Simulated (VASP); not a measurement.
VASP runs on CaF2 (fluorite) share one base input (PBE GGA, plane waves, VASP's PBE PAW potentials (set 64)) and change the settings named in each case.

### INCAR
```
# general
SYSTEM = CaF2
PREC   = Accurate
ENCUT  = 520   # plane-wave cut-off (eV)
LREAL  = F   # projection in real space or not
LASPH  = T   # aspherical one-centre terms

# electronic loop
EDIFF  = 1E-6   # SCF stop (eV)
NELM   = 100
ALGO   = Normal   # blocked Davidson

# smearing
ISMEAR = 0
SIGMA  = 0.05

# functional
GGA    = PE

# ions
ISIF   = 2

# output
LWAVE  = F
LCHARG = F
```

### KPOINTS
```
Automatic mesh
0
Gamma
6 6 6
0 0 0
```

File POSCAR:
```
CaF2
1
    0.0000000000     2.7330050000     2.6948020000
    2.7972450000     0.0000000000     2.6948020000
    2.7972450000     2.7330050000     0.0000000000
Ca F
1 2
Direct
  0.0000000000   0.0000000000   0.0000000000
  0.2500000000   0.2500000000   0.2500000000
  0.7421190000   0.7578810000   0.7578810000
```

POTCAR, in this order: Ca_sv F (PBE.64 set). Program: vasp_std.

| change | E(σ→0) (eV/atom) | pressure (GPa) | largest force (eV/Å) | gap on the mesh (eV) | plane waves |
|---|---|---|---|---|---|
| base run | -5.7737 | 1.57 | 0.184 | 7.09 | 1130 |
| ENCUT = 300 | -5.8852 | -60.33 | 0.147 | 7.19 | 515 |
| ENCUT = 350 | -5.8064 | -23.73 | 0.195 | 7.15 | 628 |
| ENCUT = 450 | [?] | [?] | [?] | 7.09 | 909 |
| ENCUT = 550 | -5.7739 | 1.61 | 0.184 | 7.09 | 1227 |
| ENCUT = 600 | -5.7752 | 1.45 | 0.184 | 7.09 | 1393 |
| ENCUT = 650 | -5.7761 | 1.36 | 0.184 | 7.09 | 1568 |
| ENCUT = 750 | -5.7772 | 1.52 | 0.184 | 7.09 | 1944 |

Problem. Some entries are withheld; supply them.

Solution. 
- ENCUT = 450, E(σ→0) (eV/atom): -5.7767
- ENCUT = 450, pressure (GPa): -0.54
- ENCUT = 450, largest force (eV/Å): 0.183

Left out are runs that ran out of time, are held back, or changed the cell or the kind of run, fixed moments of cells without a moment, rows past the twelfth, gaps on odd meshes, pressures of charged cells and columns that move by less than the noise.

The compound is CaF2 in the fluorite structure. The cell was not relaxed at this level, it is distorted from the ideal structure.
